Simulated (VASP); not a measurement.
## VASP 6.6.1 run: ScBi

INCAR

```
ISIF = 2
EDIFF = 1E-7
PREC = Accurate
NSW = 0
METAGGA = MS2
NBANDS = 20
IBRION = -1
ENCUT = 520
ISMEAR = 0
LWAVE = .FALSE.
LREAL = .FALSE.
LCHARG = .FALSE.
NELECT = 25.9
NELM = 63
SIGMA = 0.005
LASPH = .TRUE.
```

KPOINTS

```
KPOINTS created by Atomic Simulation Environment
0
Gamma
8 8 8
0 0 0
```

POSCAR

```
Sc Bi
 1.0000000000000000
    -0.0000000000000000    3.0069059378768852    3.0069059378768852
     3.0069059378768852   -0.0000000000000000    3.0069059378768852
     3.0069059378768852    3.0069059378768852   -0.0000000000000000
 Sc  Bi
   1   1
Cartesian
 -0.0000000000000000 -0.0000000000000000 -0.0000000000000000
  3.0069059378768848  3.0069059378768848  3.0069059378768848
```

The recommended PBE PAW datasets give the neutral cell 26 valence electrons.

Command

```
mpirun -np 1 vasp_std
```

Q: Predict the outcome of this run.

A: It converged. Results: pressure -3.9 GPa.

OSZICAR

```
N       E                     dE             d eps       ncg     rms          rms(c)
DAV:   1     0.256111414678E+03    0.25611E+03   -0.11335E+04  1176   0.129E+03
DAV:   2    -0.155773473514E+01   -0.25767E+03   -0.25406E+03  1168   0.435E+02
DAV:   3    -0.195634345924E+02   -0.18006E+02   -0.17816E+02  1496   0.132E+02
DAV:   4    -0.203586486562E+02   -0.79521E+00   -0.79388E+00  1676   0.295E+01
DAV:   5    -0.203899290040E+02   -0.31280E-01   -0.31278E-01  1644   0.589E+00    0.102E+01
DAV:   6     0.271260979156E+01    0.23103E+02   -0.37452E+01  1640   0.832E+01    0.284E+00
DAV:   7     0.273567409193E+01    0.23064E-01   -0.95834E-01  1588   0.111E+01    0.165E+00
DAV:   8     0.271058606529E+01   -0.25088E-01   -0.16708E-01  1480   0.461E+00    0.486E-01
DAV:   9     0.271323999783E+01    0.26539E-02   -0.15958E-02  1500   0.146E+00    0.348E-01
DAV:  10     0.271314351241E+01   -0.96485E-04   -0.36917E-03  1576   0.642E-01    0.155E-01
DAV:  11     0.271372335630E+01    0.57984E-03   -0.99826E-04  1332   0.374E-01    0.597E-02
DAV:  12     0.271390727469E+01    0.18392E-03   -0.36532E-04  1580   0.211E-01    0.152E-02
DAV:  13     0.271390917340E+01    0.18987E-05   -0.28044E-05  1556   0.583E-02    0.886E-03
DAV:  14     0.271392676433E+01    0.17591E-04   -0.20974E-06  1492   0.161E-02    0.300E-03
DAV:  15     0.271392416021E+01   -0.26041E-05   -0.20931E-06  1396   0.210E-02    0.134E-03
DAV:  16     0.271392501380E+01    0.85360E-06   -0.92763E-08   924   0.375E-03    0.113E-03
DAV:  17     0.271392285201E+01   -0.21618E-05   -0.41799E-08   720   0.344E-03    0.170E-04
DAV:  18     0.271392310415E+01    0.25215E-06   -0.60852E-09   684   0.121E-03    0.811E-05
DAV:  19     0.271392304334E+01   -0.60807E-07   -0.24940E-09   688   0.766E-04
   1 F= 0.27139230E+01 E0= 0.27139391E+01  d E =-.320139E-04
```

The cell is charged and sits in a uniform background.

On sound settings PBE gives a gap of -1.10 eV on its mesh and a pressure of 0.6 GPa for the intended cell.

Cost: the VASP run behind this (2 atoms in its input) took 1.8 min of wall time on one MPI rank of Intel Xeon Platinum 8488C. The host was shared with other jobs.
